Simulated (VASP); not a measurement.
Given:

```yaml
crystal:
  lattice:
    - [2.72794, 0.00000, 0.00000]
    - [0.00000, 2.72794, 0.00000]
    - [0.00000, 0.00000, 3.75704]
  atoms:
    - { symbol: Fe, position: [0.00000, 0.00000, 0.00000], spin: 2.9 }
    - { symbol: Pt, position: [0.50000, 0.50000, 0.50000], spin: 0.3 }
```

All values below come from PBE GGA, VASP's PBE PAW potentials (set 64) (plane waves; VASP). Numerical set-up: 480 eV cut-off, 12×12×10 Γ-centred mesh, first-order Methfessel-Paxton smearing of 0.10 eV, potentials Fe Pt.

Each row applies one change to this cell, which was relaxed at other settings and keeps the small stress of the first row; at a fixed cut-off the stress holds a Pulay part, so it need not integrate to ΔE exactly. Stress is in GPa, positive when the cell is compressed.

| change | ΔE (meV/atom) | σxx | σyy | σzz | largest shear component, with its sign (GPa) | largest force (eV/Å) | moment (μB) |
|---|---|---|---|---|---|---|---|
| none | 0.0 | 0.39 | 0.39 | 0.12 | 0.00 | 0.000 | 3.30 |
| uniaxial strain of +4.0 % along x | 20.3 | -11.55 | -2.30 | -5.22 | 0.00 | 0.000 | 3.41 |
| atom 1 (Fe) moved by 0.100 Å along z | 20.8 | 1.36 | 1.36 | 1.13 | 0.00 | 0.835 | 3.29 |
| atom 2 (Pt) moved by 0.025 Å along y | 0.6 | 0.41 | 0.40 | 0.17 | 0.00 | 0.097 | 3.30 |
| biaxial strain of -1.0 % in the yz plane | 4.8 | 2.82 | 5.98 | 4.91 | 0.00 | 0.000 | 3.27 |
| biaxial strain of +3.0 % in the xz plane | 31.7 | -12.46 | -5.35 | -11.25 | 0.00 | 0.000 | 3.40 |
| atom 2 (Pt) moved by -0.200 Å along z | 84.6 | 4.40 | 4.40 | 4.06 | 0.00 | 1.731 | 3.27 |
| uniaxial strain of +1.0 % along z | 1.1 | -1.09 | -1.09 | -2.62 | 0.00 | 0.000 | 3.31 |
| isotropic strain of +3.0 % | 59.2 | -13.97 | -13.97 | -14.28 | 0.00 | 0.000 | 3.44 |

Failed runs are left out, and for metals the shear rows, which the mesh's noise covers.

The compound is FePt in the L1_0 structure. The spin order is the one that the start imposed; others were not tried in this run.
